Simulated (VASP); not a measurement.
Here is the system:

```yaml
crystal:
  lattice:
    - [3.63577, 0.00000, 0.00000]
    - [0.00000, 3.63577, 0.00000]
    - [0.00000, 0.00000, 3.63577]
  atoms:
    - { symbol: Ga, position: [0.00000, 0.00000, 0.00000] }
    - { symbol: Fe, position: [0.00000, 0.50000, 0.50000] }
    - { symbol: Fe, position: [0.50000, 0.00000, 0.50000] }
    - { symbol: Fe, position: [0.50000, 0.50000, 0.00000] }
```

Level of theory: r2SCAN meta-GGA, VASP's PBE PAW potentials (set 64) (plane waves; VASP). Settings: 480 eV cut-off, 8×8×8 Γ-centred mesh, first-order Methfessel-Paxton smearing of 0.10 eV, potentials Ga_d Fe.

The run has a spin-polarised start.

Each row applies one change to this cell, which was relaxed at other settings and keeps the small stress of the first row; at a fixed cut-off the stress holds a Pulay part, so it need not integrate to ΔE exactly. Stress is in GPa, positive when the cell is compressed.

| change | ΔE (meV/atom) | σxx | σyy | σzz | largest shear component, with its sign (GPa) | largest force (eV/Å) | moment (μB) |
|---|---|---|---|---|---|---|---|
| none | 0.0 | 0.65 | 0.65 | 0.65 | 0.00 | 0.000 | 7.25 |
| atom 2 (Fe) moved by -0.100 Å along z | 14.0 | 1.13 | 1.27 | 1.08 | 0.00 | 1.125 | 7.25 |
| isotropic strain of +4.0 % | 70.4 | -14.17 | -14.17 | -14.17 | 0.00 | 0.000 | 7.72 |
| isotropic strain of +3.0 % | 39.6 | -11.10 | -11.10 | -11.10 | 0.00 | 0.000 | 7.65 |
| uniaxial strain of +1.5 % along x | 0.9 | -2.32 | -1.59 | -1.59 | 0.00 | 0.000 | 7.30 |
| atom 2 (Fe) moved by -0.100 Å along y | 14.0 | 1.13 | 1.09 | 1.27 | 0.00 | 1.125 | 7.25 |
| biaxial strain of -1.5 % in the yz plane | 8.0 | 5.91 | 6.75 | 6.75 | 0.00 | 0.000 | 7.18 |
| uniaxial strain of +1.0 % along x | 0.2 | -1.31 | -0.91 | -0.91 | 0.00 | 0.000 | 7.28 |

Failed runs are left out, and for metals the shear rows, which the mesh's noise covers.

The structure comes from a computed database's GaFe3 entry (Pm-3m); how it stands against other phases isn't given here. The spin order is the one that the start imposed; others were not tried in this run.
